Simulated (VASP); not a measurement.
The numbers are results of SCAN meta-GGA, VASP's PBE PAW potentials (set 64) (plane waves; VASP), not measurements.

The input files of a VASP run:

**KPOINTS**
```
Automatic mesh
0
Gamma
15 15 15
0 0 0
```

**POSCAR**
```
Ir
1
    0.0000000000     1.9482140000     1.8797850000
    1.9601750000     0.0000000000     1.8797850000
    1.9601750000     1.9482140000     0.0000000000
Ir
1
Direct
  0.0000000000   0.0000000000   0.0000000000
```

**INCAR**
```
LMIXTAU = .TRUE.
LREAL = .FALSE.   # projection in real space or not
SIGMA = 0.1   # width (eV)
ISIF = 2
METAGGA = SCAN
SYSTEM = Ir
LMAXMIX = 6
LCHARG = .FALSE.
ISMEAR = 1
PREC = Accurate
EDIFF = 1E-6
ENCUT = 400   # plane-wave cut-off (eV)
ALGO = Normal   # blocked Davidson
LASPH = .TRUE.
NELM = 100   # most electronic steps
LWAVE = .FALSE.
```

POTCAR, in this order: Ir (PBE.64 set). Program: vasp_std.

The resulting files:

File OSZICAR:
```
       N       E                     dE             d eps       ncg     rms          rms(c)
DAV:   1    -0.317612440362E+02   -0.31761E+02   -0.41083E+03  9424   0.855E+02
DAV:   2    -0.707228997811E+02   -0.38962E+02   -0.36341E+02  8256   0.184E+02
DAV:   3    -0.711397575150E+02   -0.41686E+00   -0.41631E+00 12432   0.248E+01
DAV:   4    -0.711412874610E+02   -0.15299E-02   -0.15291E-02 10288   0.108E+00
DAV:   5    -0.711412957163E+02   -0.82553E-05   -0.82560E-05 12728   0.492E-02    0.101E+01
DAV:   6    -0.711120594036E+02    0.29236E-01   -0.17293E+00  8672   0.265E+01    0.632E+00
DAV:   7    -0.696233686373E+02    0.14887E+01   -0.49711E+00  8656   0.376E+01    0.465E+00
DAV:   8    -0.712668391190E+02   -0.16435E+01   -0.16018E+00  8208   0.218E+01    0.149E+00
DAV:   9    -0.712796682531E+02   -0.12829E-01   -0.25231E+00  8704   0.197E+01    0.235E+00
DAV:  10    -0.712323351469E+02    0.47333E-01   -0.13033E-01  9408   0.379E+00    0.132E+00
DAV:  11    -0.712376993401E+02   -0.53642E-02   -0.24178E-02  9224   0.186E+00    0.107E+00
DAV:  12    -0.712293131828E+02    0.83862E-02   -0.12427E-02 10312   0.134E+00    0.692E-01
DAV:  13    -0.712246794211E+02    0.46338E-02   -0.20503E-02  9064   0.215E+00    0.358E-01
DAV:  14    -0.712287026888E+02   -0.40233E-02   -0.68140E-03  8632   0.104E+00    0.542E-01
DAV:  15    -0.712253126355E+02    0.33901E-02   -0.18203E-03  8384   0.575E-01    0.494E-01
DAV:  16    -0.712257890278E+02   -0.47639E-03   -0.43664E-03 11488   0.873E-01    0.564E-01
DAV:  17    -0.712250688021E+02    0.72023E-03   -0.19740E-03  8544   0.659E-01    0.353E-01
DAV:  18    -0.712247017862E+02    0.36702E-03   -0.82508E-04  9832   0.436E-01    0.173E-01
DAV:  19    -0.712247456388E+02   -0.43853E-04   -0.65218E-04 11328   0.375E-01    0.614E-02
DAV:  20    -0.712246062697E+02    0.13937E-03   -0.53433E-05  9288   0.106E-01    0.535E-02
DAV:  21    -0.712246686128E+02   -0.62343E-04   -0.27764E-06  9320   0.268E-02    0.252E-02
DAV:  22    -0.712246063111E+02    0.62302E-04   -0.34567E-06  8576   0.202E-02    0.809E-03
DAV:  23    -0.712246238610E+02   -0.17550E-04   -0.68461E-07  4408   0.132E-02    0.337E-03
DAV:  24    -0.712246249777E+02   -0.11167E-05   -0.43251E-07  4168   0.911E-03    0.721E-04
DAV:  25    -0.712246272235E+02   -0.22457E-05   -0.18623E-07  4152   0.508E-03    0.195E-04
DAV:  26    -0.712246270681E+02    0.15539E-06   -0.17289E-08  4128   0.208E-03
   1 F= -.71224627E+02 E0= -.71224553E+02  d E =-.222157E-03
```

### OUTCAR
```
------------------------ aborting loop because EDIFF is reached ----------------------------------------
  FORCE on cell =-STRESS in cart. coord.  units (eV):
  Direction    XX          YY          ZZ          XY          YZ          ZX
  --------------------------------------------------------------------------------------
  Total       -2.2506790     -2.0178539     -0.8135260      0.0000000      0.0000000      0.0000000
  in kB     -251.1623034   -225.1804183    -90.7846336      0.0000000      0.0000000      0.0000000
  external PRESSURE =    -189.0424518 kB  Pullay stress =       0.0000000 kB
  volume of cell :       14.36
      direct lattice vectors                 reciprocal lattice vectors
     0.000000000  1.948214000  1.879785000    -0.255079266  0.256645317  0.265987866
     1.960175000  0.000000000  1.879785000     0.255079266 -0.256645317  0.265987866
     1.960175000  1.948214000  0.000000000     0.255079266  0.256645317 -0.265987866
 POSITION                                       TOTAL-FORCE (eV/Angst)
 -----------------------------------------------------------------------------------
      0.00000      0.00000      0.00000         0.000000      0.000000      0.000000
 -----------------------------------------------------------------------------------
    total drift:                                0.000000     -0.000000     -0.000000
  FREE ENERGIE OF THE ION-ELECTRON SYSTEM (eV)
  ---------------------------------------------------
  free  energy   TOTEN  =       -71.2246270681 eV

  energy  without entropy=      -71.2244049112  energy(sigma->0) =      -71.22455302
```
(Selected blocks of OUTCAR.)

The crystal is fcc Ir with its cell strained to a face-centred orthorhombic one (Fmmm), which accounts for the unequal stresses along the three axes. The cell was not relaxed at this level, and its one atom sits on the lattice site. The run is one of a series of settings (GGA removed, LMIXTAU = .TRUE., METAGGA = SCAN against the base run), some of them coarse on purpose.
